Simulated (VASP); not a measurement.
# LuN3C3S3 in VASP: single point with PBE

Aim: the single point of LuN3C3S3 with PBE.

Program: VASP 6.6.1. These are calculated values, not measurements. Logs are shortened: lines on timing, memory, paths and dates and some standing lists are left out, and cuts for length are marked.

## 1. The cell of the first run

The cell holds a molecule in a box, 10 atoms: a = 16.390 Å, b = 17.530 Å, c = 9.000 Å, α = 90.00°, β = 90.00°, γ = 90.00°.

## 2. Single point, PBE

Contents of INCAR:

```
SYSTEM = LuC3S3N3
PREC = Accurate
ENCUT = 520
EDIFF = 1E-6
ISMEAR = 0
SIGMA = 0.01
LREAL = .False.
LASPH = .True.
NELM = 120
ALGO = Normal
ISIF = 2
LWAVE = .False.
LCHARG = .False.
GGA = PE
NBANDS = 46
GGA_COMPAT = .False.
NELMDL = -8
```

Contents of KPOINTS:

```
Automatic mesh
0
Gamma
  1 1 1
  0 0 0
```

Contents of POSCAR:

```
LuC3S3N3
1.0
   16.3900000000      0.0000000000      0.0000000000
    0.0000000000     17.5300000000      0.0000000000
    0.0000000000      0.0000000000      9.0000000000
Lu N C S
1 3 3 3
Direct
    0.4248407600      0.5000690200      0.5000000000
    0.5552068300      0.5000684500      0.5000000000
    0.3596583300      0.6056280700      0.5000000000
    0.3596565000      0.3945111200      0.5000000000
    0.6288944500      0.5000678800      0.5000000000
    0.3228151300      0.6652932100      0.5000000000
    0.3228126900      0.3348459800      0.5000000000
    0.7254026800      0.5000673100      0.5000000000
    0.2745613200      0.7434375400      0.5000000000
    0.2745576600      0.2567028000      0.5000000000
```

Potentials or basis: VASP PAW PBE potentials, release 64 (Lu, N, C, S).

Launch:

```bash
$ cat potpaw_PBE.64/Lu/POTCAR potpaw_PBE.64/N/POTCAR potpaw_PBE.64/C/POTCAR potpaw_PBE.64/S/POTCAR > POTCAR
$ mpirun -np 1 vasp_gam > vasp.out
```

OUTCAR:

```text
SYSTEM = LuC3S3N3
   PREC = Accurate
   ENCUT = 520
   EDIFF = 1E-6
   ISMEAR = 0
   LREAL = .False.
   LASPH = .True.
   NELM = 120
   ISIF = 2
   GGA = PE
   NELMDL = -8

 ion  position               nearest neighbor table
   1  0.425  0.500  0.500-   2 2.14   4 2.14   3 2.14
   2  0.555  0.500  0.500-   5 1.21   1 2.14
   3  0.360  0.606  0.500-   6 1.21   1 2.14
   4  0.360  0.395  0.500-   7 1.21   1 2.14
   5  0.629  0.500  0.500-   2 1.21   8 1.58
   6  0.323  0.665  0.500-   3 1.21   9 1.58
   7  0.323  0.335  0.500-   4 1.21  10 1.58
   8  0.725  0.500  0.500-   5 1.58
   9  0.275  0.743  0.500-   6 1.58
  10  0.275  0.257  0.500-   7 1.58

  LATTYP: Found a simple orthorhombic cell.
 ALAT       =     9.0000000000
 B/A-ratio  =     1.8211111111
 C/A-ratio  =     1.9477777778

  Lattice vectors:

 A1 = (   0.0000000000,   0.0000000000,   9.0000000000)
 A2 = (  16.3900000000,   0.0000000000,   0.0000000000)
 A3 = (   0.0000000000,  17.5300000000,   0.0000000000)

Analysis of symmetry for initial positions (statically):
=====================================================================
 Subroutine PRICEL returns:
 Original cell was already a primitive cell.

 Routine SETGRP: Setting up the symmetry group for a
 simple orthorhombic supercell.

 Subroutine GETGRP returns: Found  4 space group operations
 (whereof  2 operations were pure point group operations)
 out of a pool of  8 trial point group operations.

The static configuration has the point symmetry C_1h.
 The point group associated with its full space group is C_2v.

Analysis of symmetry for dynamics (positions and initial velocities):
=====================================================================
 Subroutine PRICEL returns:
 Original cell was already a primitive cell.

 Routine SETGRP: Setting up the symmetry group for a
 simple orthorhombic supercell.

 Subroutine GETGRP returns: Found  4 space group operations
 (whereof  2 operations were pure point group operations)
 out of a pool of  8 trial point group operations.

The dynamic configuration has the point symmetry C_1h.
 The point group associated with its full space group is C_2v.

 Subroutine INISYM returns: Found  4 space group operations
 (whereof  2 operations are pure point group operations),
 and found     1 'primitive' translations

----------------------------------------------------------------------------------------

                                     Primitive cell

  volume of cell :    2585.8503

  direct lattice vectors                    reciprocal lattice vectors
    16.390000000  0.000000000  0.000000000     0.061012813  0.000000000  0.000000000
     0.000000000 17.530000000  0.000000000     0.000000000  0.057045066  0.000000000
     0.000000000  0.000000000  9.000000000     0.000000000  0.000000000  0.111111111

  length of vectors
    16.390000000 17.530000000  9.000000000     0.061012813  0.057045066  0.111111111

  position of ions in fractional coordinates (direct lattice)
     0.424840760  0.500069020  0.500000000
     0.555206830  0.500068450  0.500000000
     0.359658330  0.605628070  0.500000000
     0.359656500  0.394511120  0.500000000
     0.628894450  0.500067880  0.500000000
     0.322815130  0.665293210  0.500000000
     0.322812690  0.334845980  0.500000000
     0.725402680  0.500067310  0.500000000
     0.274561320  0.743437540  0.500000000
     0.274557660  0.256702800  0.500000000

  ion indices of the primitive-cell ions
   primitive index   ion index
                 1           1
                 2           2
                 3           3
                 4           4
                 5           5
                 6           6
                 7           7
                 8           8
                 9           9
                10          10

----------------------------------------------------------------------------------------

 KPOINTS: Automatic mesh

Automatic generation of k-mesh.
 Grid dimensions read from file:
 generate k-points for:    1    1    1

 Generating k-lattice:

  Cartesian coordinates                     Fractional coordinates (reciprocal lattice)
     0.061012813  0.000000000  0.000000000     1.000000000  0.000000000  0.000000000
     0.000000000  0.057045066  0.000000000     0.000000000  1.000000000  0.000000000
     0.000000000  0.000000000  0.111111111     0.000000000  0.000000000  1.000000000

  Length of vectors
     0.061012813  0.057045066  0.111111111

  Shift w.r.t. Gamma in fractional coordinates (k-lattice)
     0.000000000  0.000000000  0.000000000

 Subroutine IBZKPT returns following result:
 ===========================================

 Found      1 irreducible k-points:

 Following reciprocal coordinates:
            Coordinates               Weight
  0.000000  0.000000  0.000000      1.000000
   k-points           NKPTS =      1   k-points in BZ     NKDIM =      1   number of bands    NBANDS=     46
   number of dos      NEDOS =    301   number of ions     NIONS =     10
   total plane-waves  NPLWV = ******
   dimension x,y,z NGX =   126 NGY =  140 NGZ =   70
   dimension x,y,z NGXF=   252 NGYF=  280 NGZF=  140
   ions per type =               1   3   3   3
   NGX,Y,Z   is equivalent  to a cutoff of  12.78, 13.28, 12.93 a.u.
   NGXF,Y,Z  is equivalent  to a cutoff of  25.56, 26.55, 25.86 a.u.
 SYSTEM =  LuC3S3N3
   PREC   = accura    normal or accurate (medium, high low for compatibility)
   ISTART =      0    job   : 0-new  1-cont  2-samecut
   ICHARG =      2    charge: 1-file 2-atom 10-const
   ISPIN  =      1    spin polarized calculation?
   LNONCOLLINEAR =      F non collinear calculations
   LSORBIT =      F    spin-orbit coupling
   LASPH  =      T    aspherical Exc in radial PAW
   ENCUT  =  520.0 eV  38.22 Ry    6.18 a.u.  30.47 32.59 16.73*2*pi/ulx,y,z
   NELM   =    120;   NELMIN=  2; NELMDL= -8     # of ELM steps
   EDIFF  = 0.1E-05   stopping-criterion for ELM
   LREAL  =      F    real-space projection
   EDIFFG = 0.1E-04   stopping-criterion for IOM
   NSW    =      0    number of steps for IOM
   IBRION =     -1    ionic relax: 0-MD 1-quasi-New 2-CG
   NFREE  =      0    steps in history (QN), initial steepest desc. (CG)
   ISIF   =      2    stress and relaxation
   ISYM   =      2    0-nonsym 1-usesym 2-fastsym
   POTIM  = 0.5000    time-step for ionic-motion
   TEBEG  =    0.0;   TEEND  =   0.0 temperature during run
   PSTRESS=    0.0 pullay stress
   NELECT =      70.0000    total number of electrons
   NUPDOWN=      -1.0000    fix difference up-down
   EMIN   =  10.00;   EMAX   =-10.00  energy-range for DOS
   EFERMI =   0.00;   METHOD = LEGACY
   ISMEAR =     0;   SIGMA  =   0.01  broadening in eV -4-tet -1-fermi 0-gaus
   EFERMI_NEDOS =   21; number of points for ismear=-14 and -15
   IALGO  =     38    algorithm
   IMIX   =      4    mixing-type and parameters
     AMIX     =   0.40;   BMIX     =  1.00
     AMIX_MAG =   1.60;   BMIX_MAG =  1.00
  volume/ion in A,a.u.               =     258.59      1745.02
  Fermi-wavevector in a.u.,A,eV,Ry     =   0.491556  0.928906  3.287540  0.241627
  Thomas-Fermi vector in A             =   1.494997
   LORBIT       =      0    0 simple, 1 ext, 2 COOP (PROOUT), +10 PAW based schemes
   GGA     = PE    functional components
   LHFCALC =     F    Hartree Fock is set to
   AEXX    =    0.0000 exact exchange contribution
   IVDW    =     0    specifies the selected vdW correction
   LEPSILON=     F    determine dielectric tensor
   LRPA    =     F    only Hartree local field effects (RPA)
 non-spin polarized calculation
 Gauss-broadening in eV      SIGMA  =   0.01
  energy-cutoff  :      520.00
  volume of cell :     2585.85
 maximum number of plane-waves:     34835
 NGX is ok and might be reduce to   126
   NGX = 61   NGY = 65   NGZ = 33

 number of electron      69.9999996 magnetization

 Free energy of the ion-electron system (eV)
  ---------------------------------------------------
  ext. energy  EPLUGINS =         0.00000000
  ---------------------------------------------------
  free energy    TOTEN  =       -70.42032318 eV

  energy without entropy =      -70.42032318  energy(sigma->0) =      -70.42032318

 E-fermi :  -5.7438     XC(G=0):  -1.2008

 val. band max:       -5.8564741331   @ k =   0.0000   0.0000   0.0000
 cond. band min:      -3.4584809024   @ k =   0.0000   0.0000   0.0000
 fundamental gap:      2.3979932307
 Fermi energy:        -5.7438368436

 k-point     1 :       0.0000    0.0000    0.0000
  band No.  band energies     occupation
      1     -61.6578      2.00000
      2     -32.7013      2.00000
      3     -32.2723      2.00000
      4     -32.2717      2.00000
      5     -22.7474      2.00000
      6     -22.6724      2.00000
[... 38 lines left out ...]
     45      -0.0179      0.00000
     46       0.3655      0.00000

------------------------ aborting loop because EDIFF is reached ----------------------------------------

  FORCE on cell =-STRESS in cart. coord.  units (eV):
  Direction    XX          YY          ZZ          XY          YZ          ZX
  --------------------------------------------------------------------------------------
  -------------------------------------------------------------------------------------
  Total       -1.6393453     -1.6485799      0.0446305      0.0000000      0.0000000      0.0000000
  in kB       -1.0157285     -1.0214502      0.0276528      0.0000000      0.0000000      0.0000000
  external PRESSURE =      -0.6698420 kB  Pullay stress =       0.0000000 kB

 VOLUME and BASIS-vectors are now :
 -----------------------------------------------------------------------------
  energy-cutoff  :      520.00
  volume of cell :     2585.85
      direct lattice vectors                 reciprocal lattice vectors
    16.390000000  0.000000000  0.000000000     0.061012813  0.000000000  0.000000000
     0.000000000 17.530000000  0.000000000     0.000000000  0.057045066  0.000000000
     0.000000000  0.000000000  9.000000000     0.000000000  0.000000000  0.111111111

 POSITION                                       TOTAL-FORCE (eV/Angst)
 -----------------------------------------------------------------------------------
      6.96314      8.76621      4.50000        -0.008076      0.000000      0.000000
      9.09984      8.76620      4.50000        -0.716268      0.000000      0.000000
      5.89480     10.61666      4.50000         0.366354     -0.633461      0.000000
      5.89477      6.91578      4.50000         0.366354      0.633461      0.000000
     10.30758      8.76619      4.50000         0.654067      0.000000      0.000000
      5.29094     11.66259      4.50000        -0.334245      0.578206      0.000000
      5.29090      5.86985      4.50000        -0.334245     -0.578206      0.000000
     11.88935      8.76618      4.50000        -0.338143      0.000000      0.000000
      4.50006     13.03246      4.50000         0.172101     -0.297787      0.000000
      4.50000      4.50000      4.50000         0.172101      0.297787      0.000000
 -----------------------------------------------------------------------------------
    total drift:                                0.000850     -0.017225      0.000000

  FREE ENERGIE OF THE ION-ELECTRON SYSTEM (eV)
  ---------------------------------------------------
  free  energy   TOTEN  =       -70.4203231759 eV

  energy  without entropy=      -70.4203231759  energy(sigma->0) =      -70.42032318
```

Run time: 8.9 min. Hardware: 1 thread of Intel Xeon (Emerald Rapids), shared host; peak memory 1.9 GiB.

What came out:

- Free energy: -70.4203 eV
- Largest force: 0.732 eV/Å
- Gap between the frontier levels: 2.40 eV

Forces in eV/Å, atoms in the order of the input:
```
Lu  -0.008  0.000  0.000
N   -0.716  0.000  0.000
N    0.366 -0.633  0.000
N    0.366  0.633  0.000
C    0.654  0.000  0.000
C   -0.334  0.578  0.000
C   -0.334 -0.578  0.000
S   -0.338  0.000  0.000
S    0.172 -0.298  0.000
S    0.172  0.298  0.000
```

Levels at points of the mesh, in eV from the valence-band top:
| k point | band 32 | band 33 | band 34 | band 35 | band 36 | band 37 | band 38 | band 39 |
| --- | --- | --- | --- | --- | --- | --- | --- | --- |
| (0.00, 0.00, 0.00) | -0.22 | -0.21 | -0.14 | 0.00 | 2.40 | 3.48 | 3.49 | 4.01 |

Caveat: spin-orbit coupling is left out, which moves the levels of the heavy elements.
